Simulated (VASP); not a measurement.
Input:

```
Te
1.0
    1.98839    -3.44400     0.00000
    1.98839     3.44400     0.00000
    0.00000     0.00000     6.08770
Te
3
Direct
  0.00000   0.30578   0.66667
  0.69422   0.69422   0.00000
  0.30578   0.00000   0.33333
```

The numbers are results of PBE GGA, VASP's PBE PAW potentials (set 64) (plane waves; VASP 6.6.1), not measurements. Run with 500 eV cut-off, 9×9×5 Γ-centred mesh, first-order Methfessel-Paxton smearing of 0.10 eV, potentials Te.

**Question.** The ions, cell shape and volume at an external pressure of 10.0 GPa are relaxed. Which structure does the run end with?

**Answer.** 
```
Te
1.0
    1.96876    -3.40999     0.00000
    1.96876     3.40999     0.00000
    0.00000     0.00000     6.14304
Te
3
Direct
  0.00000   0.31668   0.66667
  0.68332   0.68332   0.00000
  0.31668   0.00000   0.33333
```
Space group P3_121 (152), at a tolerance of 0.03 Å.

**Question.** How do energy and volume change from the first to the last step?

**Answer.** The energy (σ→0) changes by +16.1 meV/atom and the volume by -1.1 %, in 12 ionic steps.

| step | E(σ→0) (eV) | max force (eV/Å) | pressure (GPa) | volume (Å³) |
|---|---|---|---|---|
| 1 | -8.9011 | 0.081 | 9.90 | 83.38 |
| 2 | -8.8895 | 0.080 | 10.00 | 83.17 |
| 3 | -8.8534 | 0.065 | 10.39 | 82.55 |
| 4 | -8.7733 | 0.024 | 11.55 | 81.31 |
| 5 | -8.8298 | 0.051 | 10.79 | 82.16 |
| 6 | -8.8298 | 0.048 | 10.77 | 82.16 |
| 7 | -8.8298 | 0.040 | 10.73 | 82.15 |
| 8 | -8.8295 | 0.026 | 10.64 | 82.13 |
| 9 | -8.8278 | 0.007 | 10.47 | 82.09 |
| 10 | -8.8268 | 0.001 | 10.41 | 82.07 |
| 11 | -8.8354 | 0.001 | 10.27 | 82.21 |
| 12 | -8.8528 | 0.000 | 10.00 | 82.48 |

This is elemental tellurium held in its trigonal chain structure, the stable phase at ambient pressure; at 10 GPa real tellurium has already transformed to other phases, so the result isn't the stable phase there. The starting cell was already compressed, to 9.90 GPa, so the small change in volume isn't the compression from ambient pressure. Symmetry was kept, so distortions that lower it aren't found.
